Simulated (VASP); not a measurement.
Calculation: LDA (Ceperley-Alder, Perdew-Zunger), VASP's LDA PAW potentials (set 64) (plane waves; VASP 6.6.1).

VASP input:

**INCAR**
```
SYSTEM = Pd
PREC = Accurate
ENCUT = 530
EDIFF = 1E-7
NELM = 100
ALGO = Normal
LREAL = .FALSE.
LASPH = .TRUE.
ISMEAR = 1
SIGMA = 0.1
LMAXMIX = 4
LWAVE = .FALSE.
LCHARG = .FALSE.
IBRION = 6
ISIF = 3
NFREE = 2
POTIM = 0.015
NSW = 1
```

KPOINTS:
```
Regular mesh
0
G
14 14 7
0 0 0
```

POSCAR:
```
Pd
1
    2.6916458215     0.0000000000     0.0000000000
   -1.3458229107     2.3310337174     0.0000000000
    0.0000000000     0.0000000000     4.5229307645
Pd
2
Direct
  0.6666670000   0.3333330000   0.7500000000
  0.3333330000   0.6666670000   0.2500000000
```

POTCAR, in this order: Pd (LDA.64 set). Program: vasp_std.

What VASP printed:

### OSZICAR
```
...
       N       E                     dE             d eps       ncg     rms          rms(c)
DAV:   1    -0.129590939855E+02   -0.52275E-01   -0.15534E+00 12058   0.999E+00    0.136E+00
DAV:   2    -0.129162483656E+02    0.42846E-01   -0.30984E-02 12310   0.195E+00    0.537E-01
DAV:   3    -0.129073146564E+02    0.89337E-02   -0.13912E-02 12910   0.966E-01    0.217E-01
DAV:   4    -0.129068403319E+02    0.47432E-03   -0.68010E-04 12634   0.318E-01    0.414E-02
DAV:   5    -0.129068188361E+02    0.21496E-04   -0.70512E-05 13198   0.619E-02    0.187E-02
DAV:   6    -0.129068191701E+02   -0.33401E-06   -0.39307E-06 12502   0.207E-02    0.329E-03
DAV:   7    -0.129068191597E+02    0.10354E-07   -0.86950E-08  8032   0.285E-03
   9 F= -.12906819E+02 E0= -.12906346E+02  d E =-.141898E-02
       N       E                     dE             d eps       ncg     rms          rms(c)
DAV:   1    -0.129491031344E+02   -0.42284E-01   -0.14139E+00 10872   0.104E+01    0.772E-01
DAV:   2    -0.129259826060E+02    0.23121E-01   -0.11472E-02 12060   0.121E+00    0.374E-01
DAV:   3    -0.129115389286E+02    0.14444E-01   -0.89496E-03 11784   0.809E-01    0.125E-01
DAV:   4    -0.129082357217E+02    0.33032E-02   -0.10508E-03 12342   0.322E-01    0.292E-02
DAV:   5    -0.129076043745E+02    0.63135E-03   -0.65403E-05 12438   0.748E-02    0.142E-02
DAV:   6    -0.129074993296E+02    0.10504E-03   -0.46012E-06 12144   0.208E-02    0.245E-03
DAV:   7    -0.129074969734E+02    0.23562E-05   -0.15134E-07  8226   0.416E-03    0.559E-04
DAV:   8    -0.129074966967E+02    0.27671E-06   -0.17958E-08  5826   0.116E-03    0.260E-04
DAV:   9    -0.129074969775E+02   -0.28082E-06   -0.45472E-09  5592   0.550E-04    0.637E-05
DAV:  10    -0.129074968049E+02    0.17259E-06   -0.12496E-09  5556   0.279E-04    0.199E-05
DAV:  11    -0.129074968354E+02   -0.30521E-07   -0.35189E-10  5454   0.141E-04
  10 F= -.12907497E+02 E0= -.12907001E+02  d E =-.148736E-02
       N       E                     dE             d eps       ncg     rms          rms(c)
DAV:   1    -0.129528512918E+02   -0.45354E-01   -0.15653E+00 10812   0.999E+00    0.129E+00
DAV:   2    -0.129164932491E+02    0.36358E-01   -0.29710E-02 11520   0.186E+00    0.539E-01
DAV:   3    -0.129077062304E+02    0.87870E-02   -0.18525E-02 11736   0.110E+00    0.170E-01
DAV:   4    -0.129075273892E+02    0.17884E-03   -0.71851E-04 11730   0.352E-01    0.551E-02
DAV:   5    -0.129074967966E+02    0.30593E-04   -0.80237E-05 11958   0.618E-02    0.206E-02
DAV:   6    -0.129074968008E+02   -0.41800E-08   -0.40796E-06 12102   0.222E-02    0.632E-03
DAV:   7    -0.129074968028E+02   -0.20004E-08   -0.11983E-07  8204   0.318E-03
  11 F= -.12907497E+02 E0= -.12907001E+02  d E =-.148734E-02
       N       E                     dE             d eps       ncg     rms          rms(c)
DAV:   1    -0.129234721881E+02   -0.15975E-01   -0.13760E+00 10710   0.952E+00    0.760E-01
DAV:   2    -0.129100444028E+02    0.13428E-01   -0.11789E-02 11790   0.119E+00    0.368E-01
DAV:   3    -0.129066093845E+02    0.34350E-02   -0.93407E-03 11604   0.800E-01    0.119E-01
DAV:   4    -0.129072267448E+02   -0.61736E-03   -0.10393E-03 12270   0.313E-01    0.252E-02
DAV:   5    -0.129074399187E+02   -0.21317E-03   -0.59001E-05 12366   0.693E-02    0.108E-02
DAV:   6    -0.129074899626E+02   -0.50044E-04   -0.38406E-06 12102   0.186E-02    0.263E-03
DAV:   7    -0.129074971262E+02   -0.71636E-05   -0.14043E-07  8176   0.394E-03    0.495E-04
DAV:   8    -0.129074977755E+02   -0.64928E-06   -0.14484E-08  6048   0.108E-03    0.185E-04
DAV:   9    -0.129074979396E+02   -0.16412E-06   -0.31463E-09  5718   0.470E-04    0.623E-05
DAV:  10    -0.129074979680E+02   -0.28412E-07   -0.86745E-10  5538   0.219E-04
  12 F= -.12907498E+02 E0= -.12907004E+02  d E =-.148234E-02
       N       E                     dE             d eps       ncg     rms          rms(c)
DAV:   1    -0.129526805220E+02   -0.45183E-01   -0.16906E+00 10968   0.103E+01    0.128E+00
DAV:   2    -0.129165072389E+02    0.36173E-01   -0.29747E-02 11622   0.186E+00    0.538E-01
DAV:   3    -0.129077078553E+02    0.87994E-02   -0.18405E-02 11952   0.109E+00    0.168E-01
DAV:   4    -0.129075276448E+02    0.18021E-03   -0.72054E-04 11598   0.352E-01    0.540E-02
DAV:   5    -0.129074978934E+02    0.29751E-04   -0.80349E-05 12078   0.615E-02    0.207E-02
DAV:   6    -0.129074979335E+02   -0.40062E-07   -0.40727E-06 12012   0.220E-02    0.644E-03
DAV:   7    -0.129074979331E+02    0.43951E-09   -0.12363E-07  8026   0.325E-03
  13 F= -.12907498E+02 E0= -.12907004E+02  d E =-.148231E-02
       N       E                     dE             d eps       ncg     rms          rms(c)
DAV:   1    -0.129220320218E+02   -0.14534E-01   -0.19258E+00 11416   0.106E+01    0.408E-01
DAV:   2    -0.129153868793E+02    0.66451E-02   -0.19100E-02 13084   0.140E+00    0.258E-01
DAV:   3    -0.129085626725E+02    0.68242E-02   -0.73608E-03 12724   0.709E-01    0.380E-02
DAV:   4    -0.129081929305E+02    0.36974E-03   -0.39693E-04 13916   0.175E-01    0.162E-02
DAV:   5    -0.129081645267E+02    0.28404E-04   -0.11158E-05 13348   0.266E-02    0.469E-03
DAV:   6    -0.129081581890E+02    0.63377E-05   -0.98836E-07 13978   0.705E-03    0.117E-03
DAV:   7    -0.129081569878E+02    0.12012E-05   -0.32277E-08  6470   0.157E-03    0.390E-04
DAV:   8    -0.129081569099E+02    0.77915E-07   -0.16676E-08  6200   0.100E-03
  14 F= -.12908157E+02 E0= -.12907655E+02  d E =-.150593E-02
       N       E                     dE             d eps       ncg     rms          rms(c)
DAV:   1    -0.129063932869E+02    0.17637E-02   -0.26213E+00 11404   0.101E+01    0.127E-01
DAV:   2    -0.129084606551E+02   -0.20674E-02   -0.22996E-02 12118   0.138E+00    0.891E-02
DAV:   3    -0.129082059481E+02    0.25471E-03   -0.62361E-04 13210   0.202E-01    0.330E-02
DAV:   4    -0.129081626232E+02    0.43325E-04   -0.18934E-04 12820   0.900E-02    0.130E-02
DAV:   5    -0.129081571611E+02    0.54621E-05   -0.15067E-05 12922   0.282E-02    0.231E-03
DAV:   6    -0.129081570074E+02    0.15372E-06   -0.95504E-07 14188   0.644E-03    0.920E-04
DAV:   7    -0.129081569918E+02    0.15530E-07   -0.54053E-08  6254   0.173E-03
  15 F= -.12908157E+02 E0= -.12907655E+02  d E =-.150593E-02
       N       E                     dE             d eps       ncg     rms          rms(c)
DAV:   1    -0.129049747371E+02    0.31823E-02   -0.25574E+00  4032   0.110E+01    0.109E-01
DAV:   2    -0.129072563210E+02   -0.22816E-02   -0.24539E-02  4500   0.154E+00    0.694E-02
DAV:   3    -0.129071700604E+02    0.86261E-04   -0.38696E-04  4740   0.173E-01    0.494E-02
DAV:   4    -0.129070598465E+02    0.11021E-03   -0.33154E-04  4398   0.124E-01    0.119E-02
DAV:   5    -0.129070573992E+02    0.24474E-05   -0.10164E-05  4578   0.264E-02    0.625E-03
DAV:   6    -0.129070577155E+02   -0.31635E-06   -0.37945E-06  4752   0.129E-02    0.975E-04
DAV:   7    -0.129070580022E+02   -0.28673E-06   -0.10458E-07  2830   0.260E-03    0.268E-04
DAV:   8    -0.129070580260E+02   -0.23708E-07   -0.15959E-08  2220   0.109E-03
  16 F= -.12907058E+02 E0= -.12906548E+02  d E =-.153071E-02
       N       E                     dE             d eps       ncg     rms          rms(c)
DAV:   1    -0.129037578511E+02    0.33002E-02   -0.43205E+00  4032   0.140E+01    0.168E-01
DAV:   2    -0.129073915919E+02   -0.36337E-02   -0.39406E-02  4320   0.193E+00    0.104E-01
DAV:   3    -0.129072182213E+02    0.17337E-03   -0.65304E-04  4584   0.222E-01    0.698E-02
DAV:   4    -0.129070684969E+02    0.14972E-03   -0.57947E-04  4278   0.167E-01    0.199E-02
DAV:   5    -0.129070597563E+02    0.87406E-05   -0.21461E-05  4560   0.387E-02    0.887E-03
DAV:   6    -0.129070579058E+02    0.18504E-05   -0.88959E-06  4692   0.198E-02    0.927E-04
DAV:   7    -0.129070578581E+02    0.47729E-07   -0.28148E-07  4380   0.403E-03
  17 F= -.12907058E+02 E0= -.12906548E+02  d E =-.153071E-02
```

**OUTCAR**
```
------------------------ aborting loop because EDIFF is reached ----------------------------------------
  FORCE on cell =-STRESS in cart. coord.  units (eV):
  Direction    XX          YY          ZZ          XY          YZ          ZX
  --------------------------------------------------------------------------------------
  Total        0.0764233      0.0764233      0.0841628      0.0000000     -0.0000000     -0.0000000
  in kB        4.3146956      4.3146958      4.7516465      0.0000000     -0.0000000     -0.0000000
  external PRESSURE =       4.4603460 kB  Pullay stress =       0.0000000 kB
  volume of cell :       28.38
      direct lattice vectors                 reciprocal lattice vectors
     2.691645821  0.000000000  0.000000000     0.371519905  0.214497112  0.000000000
    -1.345822911  2.331033717  0.000000000     0.000000000  0.428994224  0.000000000
     0.000000000  0.000000000  4.522930764     0.000000000  0.000000000  0.221095580
 POSITION                                       TOTAL-FORCE (eV/Angst)
 -----------------------------------------------------------------------------------
      1.34582      0.77701      3.37720         0.000000     -0.000000      0.163559
     -0.00000      1.55402      1.13073        -0.000000      0.000000     -0.163559
 -----------------------------------------------------------------------------------
    total drift:                               -0.000073      0.000042     -0.001364
  FREE ENERGIE OF THE ION-ELECTRON SYSTEM (eV)
  ---------------------------------------------------
  free  energy   TOTEN  =       -12.9070578581 eV

  energy  without entropy=      -12.9055271481  energy(sigma->0) =      -12.90654762

   1 f  =    7.078141 THz    44.473272 2PiTHz  236.101372 cm-1    29.272826 meV
             X         Y         Z           dx          dy          dz
      1.345824  0.777010  3.392198    -0.000000    0.000000   -0.707107
     -0.000001  1.554023  1.130733     0.000000    0.000000    0.707107

   2 f  =    2.262477 THz    14.215564 2PiTHz   75.468121 cm-1     9.356850 meV
             X         Y         Z           dx          dy          dz
      1.345824  0.777010  3.392198     0.000305    0.707107   -0.000000
     -0.000001  1.554023  1.130733    -0.000305   -0.707107    0.000000

   3 f  =    2.262477 THz    14.215564 2PiTHz   75.468119 cm-1     9.356850 meV
             X         Y         Z           dx          dy          dz
      1.345824  0.777010  3.392198    -0.707107    0.000305    0.000000
     -0.000001  1.554023  1.130733     0.707107   -0.000305    0.000000

   4 f  =    0.000000 THz     0.000000 2PiTHz    0.000000 cm-1     0.000000 meV
             X         Y         Z           dx          dy          dz
      1.345824  0.777010  3.392198     0.000000   -0.000000    0.707107
     -0.000001  1.554023  1.130733    -0.000000    0.000000    0.707107

   5 f/i=    0.000000 THz     0.000000 2PiTHz    0.000000 cm-1     0.000000 meV
             X         Y         Z           dx          dy          dz
      1.345824  0.777010  3.392198     0.039502    0.706003    0.000000
     -0.000001  1.554023  1.130733     0.039502    0.706003    0.000000

   6 f/i=    0.000000 THz     0.000000 2PiTHz    0.000001 cm-1     0.000000 meV
             X         Y         Z           dx          dy          dz
      1.345824  0.777010  3.392198     0.706003   -0.039502    0.000000
     -0.000001  1.554023  1.130733     0.706003   -0.039502    0.000000

 ELASTIC MODULI CONTR FROM IONIC RELAXATION (kBar)
 Direction    XX          YY          ZZ          XY          YZ          ZX
 --------------------------------------------------------------------------------
 XX        -315.1852    315.1852      0.0000     -0.0000      0.0000      0.0000
 YY         315.1852   -315.1853     -0.0000     -0.0000     -0.0000     -0.0000
 ZZ           0.0000     -0.0000     -0.0000      0.0000      0.0000      0.0000
 XY          -0.0000     -0.0000      0.0000   -315.1852     -0.0000     -0.0000
 YZ           0.0000     -0.0000      0.0000     -0.0000     -0.0000     -0.0000
 ZX           0.0000     -0.0000      0.0000     -0.0000     -0.0000     -0.0000
 --------------------------------------------------------------------------------

 TOTAL ELASTIC MODULI (kBar)
 Direction    XX          YY          ZZ          XY          YZ          ZX
 --------------------------------------------------------------------------------
 XX        3036.6802   2207.4142   1642.7465      0.0000      0.0000     -0.0000
 YY        2207.4142   3036.6805   1642.7466      0.0000     -0.0000     -0.0000
 ZZ        1642.7465   1642.7466   3313.8461      0.0000     -0.0000      0.0000
 XY           0.0000      0.0000      0.0000    414.6331     -0.0000     -0.0000
 YZ           0.0000      0.0000     -0.0000     -0.0000    394.7320      0.0000
 ZX           0.0000      0.0000      0.0000     -0.0000      0.0000    394.7319
 --------------------------------------------------------------------------------
```
(Selected blocks of OUTCAR. The stress, forces and energy are those of the last displaced geometry, not of the relaxed cell.)

Finite-difference elastic constants of metals are sensitive to mesh and smearing; shear constants can be off by tens of GPa.

The structure comes from a computed database's Pd entry (P6_3/mmc). This is a hypothetical hcp form: real palladium is fcc. It was relaxed first, which changed the volume by -9 %.
